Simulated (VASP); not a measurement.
Given:

```xyz
8
Lattice="4.4094 0.0000 0.0000 0.0000 4.4094 0.0000 0.0000 0.0000 14.2006" Properties=species:S:1:pos:R:3 pbc="T T T"
Au     3.3070     1.1023    10.6505
Au     1.1023     1.1023     3.5502
Au     1.1023     3.3070    10.6505
Au     3.3070     3.3070     3.5502
I      0.0000     2.2047     8.5474
I      0.0000     2.2047     1.4470
I      2.2047     0.0000     5.6533
I      2.2047     0.0000    12.7536
```

The numbers are results of LDA (Ceperley-Alder, Perdew-Zunger), VASP's LDA PAW potentials (set 64) (plane waves; VASP 6.6.1), not measurements. Settings: 300 eV cut-off, 4×4×1 Γ-centred mesh, Fermi-Dirac smearing of 0.050 eV, potentials Au I.

At this cut-off the stress carries a Pulay error, which pulls relaxed volumes low.

**Question.** Which forces act on the atoms, in eV/Å?

**Answer.** 
```csv
atom,Fx,Fy,Fz
Au1,0.000,0.000,0.000
Au2,0.000,0.000,0.000
Au3,0.000,0.000,0.000
Au4,0.000,0.000,0.000
I5,0.000,0.000,0.454
I6,0.000,0.000,0.454
I7,0.000,0.000,-0.454
I8,0.000,0.000,-0.454
```

**Question.** Give the stress tensor in GPa (positive for a compressed cell).

**Answer.** 
```
-3.10   0.00   0.00
 0.00  -3.10   0.00
 0.00   0.00  -3.57
```
The pressure is its mean diagonal, -3.26 GPa.

The structure comes from a computed database's AuI entry (P4_2/ncm); how it stands against other phases isn't given here. The cell was not relaxed at this level. The k-mesh is coarse (spacing up to 0.44 per Å, 2π included), so the numbers may not be converged in it.
